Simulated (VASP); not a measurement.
OSZICAR of a VASP run on ZrO$_{2}$ (fluorite):

File OSZICAR:
```
       N       E                     dE             d eps       ncg     rms          rms(c)
DAV:   1     0.301985059206E+03    0.30199E+03   -0.19551E+04   928   0.258E+03
DAV:   2     0.671653650698E+02   -0.23482E+03   -0.22983E+03  1288   0.446E+02
DAV:   3     0.542201137988E+02   -0.12945E+02   -0.12922E+02  1184   0.121E+02
DAV:   4     0.539239953322E+02   -0.29612E+00   -0.29608E+00  1352   0.183E+01
DAV:   5     0.539199277582E+02   -0.40676E-02   -0.40675E-02  1256   0.165E+00    0.422E+01
DAV:   6    -0.224519353692E+02   -0.76372E+02   -0.35019E+02   928   0.243E+02    0.139E+01
DAV:   7    -0.210854166071E+02    0.13665E+01   -0.13295E+01  1168   0.384E+01    0.740E+00
DAV:   8    -0.206908794911E+02    0.39454E+00   -0.22274E+00  1296   0.100E+01    0.369E+00
DAV:   9    -0.208084769475E+02   -0.11760E+00   -0.57357E-01  1488   0.515E+00    0.161E+00
DAV:  10    -0.208390701525E+02   -0.30593E-01   -0.38429E-01  1040   0.448E+00    0.104E+00
DAV:  11    -0.206663982333E+02    0.17267E+00   -0.11547E-01   944   0.430E+00    0.191E-01
DAV:  12    -0.208581011695E+02   -0.19170E+00   -0.50466E-02   944   0.313E+00    0.115E-01
DAV:  13    -0.208586344040E+02   -0.53323E-03   -0.36342E-03  1360   0.461E-01    0.343E-02
DAV:  14    -0.208584093038E+02    0.22510E-03   -0.38483E-04  1312   0.198E-01    0.427E-02
DAV:  15    -0.208587471965E+02   -0.33789E-03   -0.11778E-04  1088   0.138E-01    0.881E-03
DAV:  16    -0.208587735474E+02   -0.26351E-04   -0.12172E-05  1216   0.338E-02    0.310E-03
DAV:  17    -0.208587697578E+02    0.37895E-05   -0.38295E-06  1184   0.218E-02    0.214E-03
DAV:  18    -0.208587736101E+02   -0.38523E-05   -0.97341E-07  1000   0.129E-02    0.208E-03
DAV:  19    -0.208587735375E+02    0.72595E-07   -0.27321E-07  1120   0.440E-03
   1 F= -.20858774E+02 E0= -.20858774E+02  d E =-.452923E-12
```

Q: Which electronic solver shows in the log?

A: It is blocked Davidson (ALGO = Normal, or the opening steps of other solvers). The INCAR had ALGO = Normal.

Q: Can the final energy be trusted as converged?

A: The calculation finished and met its thresholds. It stopped with EDIFF = 1E-7, NELM = 100 (revTPSS meta-GGA, plane waves, VASP's PBE PAW potentials (set 64)).

The compound is ZrO2 in the fluorite structure, the high-temperature cubic form, which is unstable at 0 K; the monoclinic form is the stable one. This cell is one point of a volume scan, at 1.03 of the reference volume.
